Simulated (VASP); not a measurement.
A cell of TiN (rock salt) near equilibrium:

```yaml
crystal:
  lattice:
    - [0.00000, 2.12439, 2.12439]
    - [2.12439, 0.00000, 2.12439]
    - [2.12439, 2.12439, 0.00000]
  atoms:
    - { symbol: Ti, position: [0.00000, 0.00000, 0.00000] }
    - { symbol: N, position: [0.50000, 0.50000, 0.50000] }
```

Method: PBE GGA, VASP's PBE PAW potentials (set 64) (plane waves; VASP 6.6.1).

```tsv
run	ΔE (meV/atom)	σxx	σyy	σzz	largest shear component, with its sign (GPa)	largest force (eV/Å)
as it is	0.0	-0.03	-0.03	-0.03	0.00	0.000
after one change	23.0	-4.60	-18.36	-4.60	0.00	0.000
```
Stress is in GPa, positive when the cell is compressed.

Q: Which change was made?
A) uniaxial strain of +4.0 % along y
B) isotropic strain of -1.5 %
C) biaxial strain of +1.5 % in the xz plane
D) isotropic strain of -1.0 %

A: A, uniaxial strain of +4.0 % along y

The compound is TiN in the rock salt structure. The electron count is odd and the run is not spin-polarised, which forces a metal.
